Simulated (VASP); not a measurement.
Computed with PBEsol GGA, VASP's PBE PAW potentials (set 64) (plane waves; VASP).

VASP ran on this input.

File POSCAR:
```
Tc
1.0
  1.3551330374  -2.3471596563   0.0000000000
  1.3551330374   2.3471596563   0.0000000000
  0.0000000000   0.0000000000   4.3278976784
Tc
2
Cart
  1.3551330374   0.7823881169   1.0819744196
  1.3551330374  -0.7823881169   3.2459232588
```

INCAR:
```
ISIF = 3   ! ions, shape and volume
NSW = 40   ! most ionic steps
LMAXMIX = 4
IBRION = 2
LASPH = .True.   ! aspherical one-centre terms
LWAVE = .False.
ISMEAR = 1
GGA = PS   ! PBEsol
LREAL = .False.
LCHARG = .False.
ENCUT = 500
NELM = 100   ! most electronic steps
EDIFF = 1E-6   ! SCF stop (eV)
SIGMA = 0.1
EDIFFG = -0.02
PREC = Accurate
ALGO = Normal   ! blocked Davidson
SYSTEM = Tc
PSTRESS = 50   ! kbar
```

**KPOINTS**
```
Regular mesh
0
G
 15 15 9
```

POTCAR, in this order: Tc_pv (PBE.64 set). Program: vasp_std.

Problem. Estimate the energy per atom (σ→0), band gap (on the k-mesh).

Solution. 
```json
{
  "energy per atom (σ→0)": "-11.261 eV/atom",
  "band gap (on the k-mesh)": "none (metal, semimetal or under 0.01 eV)"
}
```

**OSZICAR**
```
...
DAV:   5    -0.241577732241E+02   -0.72105E-03   -0.72100E-03  5026   0.691E-01    0.269E+01
DAV:   6    -0.227150306661E+02    0.14427E+01   -0.33662E+00  4835   0.183E+01    0.860E+00
DAV:   7    -0.225341409217E+02    0.18089E+00   -0.67112E-01  5129   0.737E+00    0.975E-01
DAV:   8    -0.225225745933E+02    0.11566E-01   -0.14181E-02  4714   0.130E+00    0.278E-01
DAV:   9    -0.225225614906E+02    0.13103E-04   -0.42982E-04  5443   0.175E-01    0.291E-02
DAV:  10    -0.225225644815E+02   -0.29908E-05   -0.25126E-05  4793   0.447E-02    0.119E-02
DAV:  11    -0.225225641766E+02    0.30489E-06   -0.59355E-07  2435   0.847E-03
   1 F= -.21663371E+02 E0= -.21663322E+02  d E =-.216634E+02
```

The compound is Tc in the hcp structure. It was relaxed first under an external pressure of 5 GPa. With PSTRESS set, F and E0 on the last line of OSZICAR include the pV term, so they are enthalpies and lie above the energy of the electronic steps.
